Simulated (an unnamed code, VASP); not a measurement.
# GeCl (Cl-GeGe-Cl chair monolayer): VASP beside the unnamed code

One calculation is typed for both programs; each brings its own data sets. How far apart do they land? Of the first pair: The structure shown is the start of the unnamed-code relaxation below; VASP solves that cell, so the two are compared at the walk's first step.

Method: plane waves, with VASP 6.6.1 beside it; LDA, in the unnamed code.

## 1. Starting point

The cell holds 4 atoms: 2 Cl and 2 Ge. Its edges and angles: a = 3.960 Å, b = 3.960 Å, c = 41.440 Å, α = 90.0°, β = 90.0°, γ = 120.0°. Vacuum lies along c.

## 2. The unnamed code: relaxation, LDA

The unnamed code runs on its default PAW (the set named soft_2) files.

The two programs are compared at the cell with which this relaxation starts, whose forces are those of its first step.

input.yaml reads:

```yaml
crystal:
  lattice:
    - [3.96, 0.0, 0.0]
    - [-1.98, 3.429460599, 0.0]
    - [0.0, 0.0, 41.4399999986]
  atoms:
    - { symbol: Cl, position: [0.6666666667, 0.3333333333, 0.4367760618] }
    - { symbol: Ge, position: [0.6666666667, 0.3333333333, 0.4903474903] }
    - { symbol: Ge, position: [0.3333333333, 0.6666666667, 0.5096525097] }
    - { symbol: Cl, position: [0.3333333333, 0.6666666667, 0.5632239382] }
  periodic: [true, true, false]
kpoints:
  mp_grid: { grid: [12, 12, 1] }
hamiltonian:
  xc: lda
scf:
  occupations: { method: fermi_dirac, width: 0.05 }
  convergence: { dr2_threshold: 1.0e-09 }
relax:
  f_tol: 0.004
  max_steps: 90
  cell: {}
output:
  write_potential: true
  write_density: true
  volumetric_format: npy
```

The run is started by

```console
$ dft run input.yaml --threads 4 --pin off --max-ram 12288MiB --backend cpu --events-out ev --progress --plain --runs-dir out
```

Numbers of over 12 decimals in the logs are rounded to 6 here.

What it wrote:

```text
Warning: relax.cell: scf.convergence.dr2_threshold = 1e-9 eV is looser than the 1.72222566717e-10 eV advised for a relaxation that steers and ends on the stress (1e-10 eV for each atom of the cell: 4, times the square of relax.cell.stress_2d_tol = 0.05 N/m over 15.2 Å (the atoms' height at the walk's start and 5 Å past either face), 3.281e-2 GPa, over a crystal's default 0.05). What an SCF threshold leaves in a stress goes as its square root, and in the free energy as the threshold itself, and one threshold admits the most on a small cell: [figures from the program's tests cut] Set scf.convergence.dr2_threshold to 1.72222566717e-10 eV or tighter. [rest of the remark cut]
Engine: dft, aarch64-unknown-linux-gnu
Pseudopotentials: kind: paw
Pseudopotential: Cl, paw, valence charge 7, recommended cutoff 420 eV (normal), Cl.paw
Pseudopotential: Ge, paw, valence charge 14, recommended cutoff 420 eV (normal), Ge.paw
Functional definition: SPW92
  exchange = slater_x
  correlation = pw_c
Crystal: 4 atoms, lattice volume = 562.783 Å³
Basis set: ecut = 420 eV, 11119 PW (Γ)
Bands: 26, of which v1, the nominal top of the filled ones, is band 21 counted from 1 (20 counted from 0)
Symmetry: 12 space group operations
Space group: P-3m1 (ITA 164), of the structure as read, at distance tolerance 8.3e-5 Å
k-points: 19 of 144
Non-local potential: Cl, projectors of the file, l = 0: 2, l = 1: 2, l = 2: 2
Non-local potential: Ge, projectors of the file, l = 0: 2, l = 1: 2, l = 2: 3, l = 3: 1
PAW form: soft (Blöchl's): semilocal exchange-correlation on the pseudo side does not see the compensation charge
PAW frozen core: Cl, regenerated for the run's functional, and the local potential with it (the file was generated under x = pbe(κ = 0.804, μ = 0.219515), c = pbe(β = 0.066725))
PAW frozen core: Ge, regenerated for the run's functional, and the local potential with it (the file was generated under x = pbe(κ = 0.804, μ = 0.219515), c = pbe(β = 0.066725))
PAW one-centre angular grid: Cl, 110 points (default); XC on 64 Gauss nodes
PAW one-centre angular grid: Ge, 590 points (default); XC on 64 Gauss nodes
Initial density: superposition of atomic densities (neutral atoms: chi_scale 0, normalization atom), corrected by the library's trained network
Initial wavefunctions: pseudopotential atomic-orbital guess
Functional: x = slater, c = lda
SCF iter   1: F=—  HF=-10521.256705 eV  |F-HF|=—  |Δ(HF+E_count)|=         —  Δρ=2.90e-3  dr2=1.38e-1  ethr=1.77e-3  ⟨swp⟩=11.1  Hψ=3154  notcnv=0
preconditioner: auto → Resta (q_TF=auto, 1.770 Å⁻¹)  ε∞=1.5  [insulator: Δε(μ)=0.723 eV  Ē_g=10.073 eV  σ=0.050 eV  W_gap=1.00  n_scr=22 (ndim 8)  ℏωp=7.3 eV  f_vac=0.794  D(μ)=0.00/eV (n_scr^D=0)  ε∞_Penn≈1.5  vacuum switching on, ρ_ref=7.4e-3 e/Å³]
SCF iter   2: F=—  HF=-10521.232133 eV  |F-HF|=—  |Δ(HF+E_count)|=   2.46e-2  Δρ=1.88e-3  dr2=3.97e-2  ethr=3.29e-4  ⟨swp⟩=4.1  Hψ=1065  notcnv=0  defer=10
SCF iter   3: F=—  HF=-10521.223072 eV  |F-HF|=—  |Δ(HF+E_count)|=   9.06e-3  Δρ=7.77e-4  dr2=1.77e-3  ethr=9.46e-5  ⟨swp⟩=3.0  Hψ=810  notcnv=0  defer=10
SCF iter   4: F=—  HF=-10521.222834 eV  |F-HF|=—  |Δ(HF+E_count)|=   2.39e-4  Δρ=1.36e-4  dr2=8.02e-5  ethr=4.21e-6  ⟨swp⟩=2.5  Hψ=881  notcnv=0  defer=10
SCF iter   5: F=—  HF=-10521.222794 eV  |F-HF|=—  |Δ(HF+E_count)|=   3.98e-5  Δρ=6.43e-5  dr2=1.29e-5  ethr=1.91e-7  ⟨swp⟩=3.2  Hψ=1038  notcnv=0  defer=10
SCF iter   6: F=—  HF=-10521.222789 eV  |F-HF|=—  |Δ(HF+E_count)|=   4.71e-6  Δρ=1.11e-5  dr2=6.58e-7  ethr=3.07e-8  ⟨swp⟩=2.2  Hψ=882  notcnv=0  defer=10
SCF iter   7: F=—  HF=-10521.222868 eV  |F-HF|=—  |Δ(HF+E_count)|=   7.90e-5  Δρ=3.50e-6  dr2=3.87e-8  ethr=1.57e-9  ⟨swp⟩=2.9  Hψ=1147  notcnv=0  defer=10
SCF iter   8: F=—  HF=-10521.222868 eV  |F-HF|=—  |Δ(HF+E_count)|=   2.75e-8  Δρ=1.14e-6  dr2=6.35e-9  ethr=9.21e-11  ⟨swp⟩=2.6  Hψ=983  notcnv=0  defer=10
SCF iter   9: F=-10521.222868 eV  HF=-10521.222868 eV  |F-HF|=2.71e-10  |Δ(HF+E_count)|=   2.54e-9  Δρ=2.61e-7  dr2=2.89e-10  ethr=2.38e-12  ⟨swp⟩=9.3  Hψ=4029  notcnv=0
SCF 1 converged in 9 iterations: F = -10521.222868 eV  dr2 = 2.89e-10
  greatest PAW one-centre occupation: 0.998 electrons in one spin orbital (limit 2), on the Ge atom at site 2 (counted from 0), in its partial waves of l = 2
[...]
SCF iter   2: F=—  HF=-10521.369385 eV  |F-HF|=—  |Δ(HF+E_count)|=   4.68e-6  Δρ=2.70e-5  dr2=7.16e-6  ethr=7.07e-8  ⟨swp⟩=2.2  Hψ=653  notcnv=0
[...]
SCF iter   4: F=—  HF=-10521.369461 eV  |F-HF|=—  |Δ(HF+E_count)|=   8.29e-5  Δρ=2.63e-6  dr2=2.51e-8  ethr=1.81e-9  ⟨swp⟩=3.1  Hψ=831  notcnv=0
SCF iter   5: F=—  HF=-10521.369461 eV  |F-HF|=—  |Δ(HF+E_count)|=   1.40e-9  Δρ=4.36e-7  dr2=9.46e-10  ethr=2.38e-12  ⟨swp⟩=10.3  Hψ=4247  notcnv=0
SCF iter   6: F=-10521.369461 eV  HF=-10521.369461 eV  |F-HF|=1.86e-10  |Δ(HF+E_count)|=  6.00e-11  Δρ=1.26e-7  dr2=8.60e-11  ethr=2.25e-12  ⟨swp⟩=7.5  Hψ=2747  notcnv=0
SCF 6 converged in 6 iterations: F = -10521.369461 eV  dr2 = 8.60e-11
relax step   6: F+E_penalty+E_count = -10521.36946113 eV  Δ(F+E_penalty+E_count) = -3.495e-5 eV  max|allowed force component| = 9.637e-4 eV/Å  Δτ_max = 0.0010 Å  P = +0.007 N/m  Ω = 590.652 Å³  energy of the carried Pulay correction = -4.830e-4 eV  fix = [c, alpha, beta]  reactions: c +0.000 N/m  (6 SCF iters, accepted)
Initial wavefunctions: pseudopotential atomic-orbital guess (no wavefunctions were taken with the density)
iter 1 solved again at ethr=7.25e-7 eV; its pass at ethr=3.10e-3 eV (dr2=3.05e-4 eV) is discarded
SCF iter   1: F=—  HF=-10521.358198 eV  |F-HF|=—  |Δ(HF+E_count)|=         —  Δρ=4.09e-4  dr2=2.16e-5  ethr=7.25e-7  ⟨swp⟩=4.7  Hψ=4868  notcnv=0
preconditioner: auto → Resta (q_TF=auto, 1.756 Å⁻¹)  ε∞=1.5  [insulator: Δε(μ)=0.306 eV  Ē_g=10.407 eV  σ=0.050 eV  W_gap=0.90  n_scr=22 (ndim 8)  ℏωp=7.2 eV  f_vac=0.801  D(μ)=0.04/eV (n_scr^D=0)  ε∞_Penn≈1.5  vacuum switching on, ρ_ref=7.9e-3 e/Å³]
SCF iter   2: F=—  HF=-10521.365429 eV  |F-HF|=—  |Δ(HF+E_count)|=   7.23e-3  Δρ=2.05e-4  dr2=5.39e-6  ethr=5.14e-8  ⟨swp⟩=2.6  Hψ=859  notcnv=0
SCF iter   3: F=—  HF=-10521.369816 eV  |F-HF|=—  |Δ(HF+E_count)|=   4.39e-3  Δρ=1.43e-5  dr2=4.32e-7  ethr=1.28e-8  ⟨swp⟩=2.7  Hψ=752  notcnv=0
SCF iter   4: F=—  HF=-10521.370005 eV  |F-HF|=—  |Δ(HF+E_count)|=   1.89e-4  Δρ=2.27e-6  dr2=5.90e-8  ethr=1.03e-9  ⟨swp⟩=3.8  Hψ=1038  notcnv=0
SCF iter   5: F=—  HF=-10521.370009 eV  |F-HF|=—  |Δ(HF+E_count)|=   4.66e-6  Δρ=6.16e-7  dr2=4.49e-9  ethr=1.40e-10  ⟨swp⟩=3.1  Hψ=816  notcnv=0
SCF iter   6: F=-10521.370010 eV  HF=-10521.370010 eV  |F-HF|=5.06e-8  |Δ(HF+E_count)|=   2.42e-7  Δρ=1.72e-7  dr2=4.10e-10  ethr=2.38e-12  ⟨swp⟩=16.7  Hψ=3926  notcnv=0
SCF 7 converged in 6 iterations: F = -10521.370010 eV  dr2 = 4.10e-10
relax step   7: F+E_penalty+E_count = -10521.37000967 eV  Δ(F+E_penalty+E_count) = -5.485e-4 eV  max|allowed force component| = 7.210e-4 eV/Å  Δτ_max = 0.0000 Å  P = +0.011 N/m  Ω = 590.652 Å³  fix = [c, alpha, beta]  reactions: c +0.000 N/m  stress off target by 1.10e-2 N/m on what of the cell is left free  SCF on the basis re-selected at this cell (its energy is not comparable with the rows above)  (6 SCF iters)
basis re-selected at this cell: Δ(F+E_penalty+E_count) = -5.485e-4 eV, ΔP = +0.004 N/m vs the last step (what re-selecting the basis moved, of the pressure what is left beyond the Pulay correction that the steps carried, after the strain that the cell walked since its last selection, with what the two solves' SCF thresholds leave and, on support functions, any second-order correction that the steps lacked; it is no measure of the basis error at this ecutwfc). The dense FFT grid was sized anew with the basis: this SCF ran on 30×30×288 points, the steps before it on 27×27×288, so part of this shift can come from that change (see relax.cell in the input reference). [rest of the remark cut]
WARN: The output density's exchange-correlation potential varies sharply where the density is thin. Do not read a vacuum level from v_tot or v_xc, or from such a field of the output density. On a cell that repeats whose density bears no net charge and no dipole along the vacuum's axis use v_es (v_loc + v_h of the components); under efield.dipole_correction with no amplitude use v_es + v_field, which holds any externa [...]
SCF converged after 6 iterations
Free energy (F): -10521.370010 eV
Harris-Foulkes:  -10521.370010 eV  (|F-HF|=5.06e-8)
Internal energy: -10521.369565 eV  (E = F + TS)
E sigma→0 (E₀):  -10521.369788 eV
Entropy (-TS):   -0.000444 eV (-0.111 meV/atom)
Fermi energy:    -6.030569 eV
--- Per-component energies (eV) ---
  E_band       = -889.166090
  E_kinetic    = 544.443041
  E_local      = -102382.276148  (includes V_loc(G=0)·N_el)
  E_nonlocal   = 904.708506
  E_hartree    = 50522.686589
  E_xc         = -360.404606
  E_vxc        = -370.775727  (∫ρ·V_xc dr)
  E_paw        = -5133.304871  (= ΣΔE_a)
  E_vpaw       = -630.643679  (= ΣTr[D̂ρ^β])
  E_aug_tail   = 0.000776  (compensation charges beyond the density's cutoff)
  E_ewald      = 45378.579512
  E_core_change = 4.197636  (= ΣΔE_core)
  E_smearing   = -0.000444  (= −TS)
  E_closure    = -0.000000  (closes the sum)
  Σ components = -10521.370010   (vs F -10521.370010, Δ=0.00e0)
--- Forces (eV/Å), atoms counted from 1 ---
  atom   1  Cl    -0.00000000    -0.00000000    -0.00072098
  atom   2  Ge     0.00000000     0.00000000     0.00040392
  atom   3  Ge     0.00000000    -0.00000000    -0.00040392
  atom   4  Cl     0.00000000     0.00000000     0.00072098
  max |Σ_I F_I| component: 1.85e-17 eV/Å
--- 2D stress c σ (N/m, compression-positive) ---
        0.011041       0.000000       0.000000
        0.000000       0.011041      -0.000000
        0.000000      -0.000000       0.000000
  P = ½ c Tr σ = 0.0110 N/m
--- Band table (eV; the first three rows and the last of 19) ---
  k-point 0: bands = [... 17 lower, -8.4341, -8.4341, -6.2092, -6.2092, -5.9036, -4.2583, -2.4180, -2.4180, ... 1 higher]
  k-point 1: bands = [... 17 lower, -8.4999, -8.4460, -7.0377, -6.3204, -5.0043, -4.1695, -2.4862, -2.1493, ... 1 higher]
  k-point 2: bands = [... 17 lower, -8.6663, -8.4813, -7.7431, -6.5667, -4.3793, -3.9771, -2.1931, -1.4581, ... 1 higher]
  k-point 18: bands = [... 17 lower, -9.1935, -8.7625, -8.7625, -8.0584, -2.4842, -2.4842, -0.8021, -0.3447, ... 1 higher]
  the weakly bound empty levels are not read free of the cell's end (no_gap_told)
--- Relaxed structure (6 steps of the walk, 6 accepted, 1 SCFs on fresh bases) ---
  F+E_penalty+E_count = -10521.37000967 eV   max|allowed force component| = 7.210e-4 eV/Å   (the final SCF, on the basis selected at the relaxed cell)
  cell:  # Å, volume = 590.6520 Å³
    - [4.056866, 0.0, 0]
    - [-2.028433, 3.513349, 0]
    - [0, 0, 41.4399999986]
  atoms:
    - { symbol: Cl, position: [0.666667, 0.333333, 0.439881] }
    - { symbol: Ge, position: [0.666667, 0.333333, 0.491755] }
    - { symbol: Ge, position: [0.333333, 0.666667, 0.508245] }
    - { symbol: Cl, position: [0.333333, 0.666667, 0.560119] }
```

Wall time 50 s (4 threads of Arm Neoverse N1, shared host); peak memory 0.96 GiB.

## 3. VASP: single point, LDA, start cell, pair 1

The same cell, functional (in two slightly different forms), mesh and smearing now go to VASP, with its own data sets.

Lines of VASP's logs that name or quote its potential files are left out.

INCAR reads:

```
SYSTEM = GeCl
PREC = Accurate
ENCUT = 410
EDIFF = 1E-06
NELM = 120
ISMEAR = -1
SIGMA = 0.05
LREAL = .FALSE.
ALGO = Normal
GGA = CA
NBANDS = 27
LORBIT = 11
LWAVE = .FALSE.
LCHARG = .FALSE.
ISIF = 2
LDIPOL = .TRUE.
IDIPOL = 3
DIPOL = 0.5 0.5 0.5
LVHAR = .TRUE.
LASPH = .TRUE.
GGA_COMPAT = .FALSE.
EFERMI = MIDGAP
NELMDL = -8
```

POSCAR reads:

```
GeCl
1.0
    3.9600000000      0.0000000000      0.0000000000
   -1.9800000000      3.4294610000      0.0000000000
    0.0000000000      0.0000000000     41.4400000000
Cl Ge
2 2
Direct
    0.6666667153      0.3333334305      0.4367760618
    0.3333332847      0.6666665695      0.5632239382
    0.6666667153      0.3333334305      0.4903474903
    0.3333332847      0.6666665695      0.5096525097
```

KPOINTS reads:

```
Automatic mesh
0
Gamma
12 12 1
0 0 0
```

PAW data sets: Cl and Ge_d (LDA family, release 64).

The run is started by

```console
$ mpirun -np 1 vasp_std
```

What it wrote:

```text
[banner, memory and clock lines left out]
running    1 mpi-ranks, on    1 nodes
 distrk:  each k-point on    1 cores,    1 groups
 distr:  one band on    1 cores,    1 groups

 POSCAR found type information on POSCAR ClGe
 POSCAR found :  2 types and       4 ions
 LDA part: xc-table for (Slater(with rela. corr.)+CA(PZ))
 , standard interpolation
 POSCAR, INCAR and KPOINTS ok, starting setup
 FFT: planning ... GRIDC
 FFT: planning ... GRID_SOFT
 FFT: planning ... GRID
 WAVECAR not read
 entering main loop
       N       E                     dE             d eps       ncg     rms          rms(c)
DAV:   1     0.310592574188E+03    0.31059E+03   -0.17037E+04  1194   0.122E+03
DAV:   2     0.380838809022E+02   -0.27251E+03   -0.26675E+03  1450   0.259E+02
DAV:   3    -0.146804595270E+02   -0.52764E+02   -0.52092E+02  1276   0.128E+02
DAV:   4    -0.169525796288E+02   -0.22721E+01   -0.22644E+01  1350   0.354E+01
DAV:   5    -0.170272065099E+02   -0.74627E-01   -0.74608E-01  1507   0.675E+00
DAV:   6    -0.170288196362E+02   -0.16131E-02   -0.16130E-02  1566   0.823E-01
DAV:   7    -0.170288591694E+02   -0.39533E-04   -0.39533E-04  1609   0.118E-01
DAV:   8    -0.170288613772E+02   -0.22078E-05   -0.22074E-05  1593   0.253E-02    0.744E+00
DAV:   9    -0.166896434211E+02    0.33922E+00   -0.36963E-01  1423   0.536E+00    0.484E+00
DAV:  10    -0.166059035460E+02    0.83740E-01   -0.33292E-01  1411   0.377E+00    0.665E-01
DAV:  11    -0.165993875664E+02    0.65160E-02   -0.57278E-02  1361   0.231E+00    0.239E-01
DAV:  12    -0.165993438626E+02    0.43704E-04   -0.48020E-03  1386   0.473E-01    0.963E-02
DAV:  13    -0.165994213610E+02   -0.77498E-04   -0.40831E-04  1436   0.124E-01    0.500E-02
DAV:  14    -0.165995816681E+02   -0.16031E-03   -0.57489E-05  1232   0.509E-02    0.173E-02
DAV:  15    -0.165996561916E+02   -0.74524E-04   -0.19791E-05  1334   0.313E-02    0.925E-03
DAV:  16    -0.165997054662E+02   -0.49275E-04   -0.36475E-06  1101   0.137E-02    0.391E-03
DAV:  17    -0.165997918608E+02   -0.86395E-04   -0.25027E-06  1002   0.723E-03    0.241E-03
DAV:  18    -0.165998508998E+02   -0.59039E-04   -0.16294E-06  1047   0.477E-03    0.203E-03
DAV:  19    -0.165999155630E+02   -0.64663E-04   -0.45112E-06  1009   0.588E-03    0.134E-03
DAV:  20    -0.165999271627E+02   -0.11600E-04   -0.24259E-07   979   0.260E-03    0.565E-04
DAV:  21    -0.165999356543E+02   -0.84915E-05   -0.13419E-07   869   0.162E-03    0.564E-04
DAV:  22    -0.165999390746E+02   -0.34203E-05   -0.42789E-08   852   0.108E-03    0.316E-04
DAV:  23    -0.165999445170E+02   -0.54424E-05   -0.23112E-07   859   0.154E-03    0.369E-04
DAV:  24    -0.165999450349E+02   -0.51792E-06   -0.13415E-08   824   0.797E-04
   1 F= -.16599945E+02 E0= -.16599942E+02  d E =-.664006E-05
```

(Continued in part 2 of 2.)

[Lines on the potential files, build, host, timing and source positions are cut from VASP's logs without a mark.]

[Logs are printed without paths, hosts, clocks, repeated set-up lines and the standing remarks that a program may print on its own settings, such as how far it seeks lower states.]

[Hosts, paths, dates, database ids (printed as entryN), source tags and the programs' standing remarks are cut or masked in the printed files.]

[VASP runs that did not converge can be left out without a line of their own.]
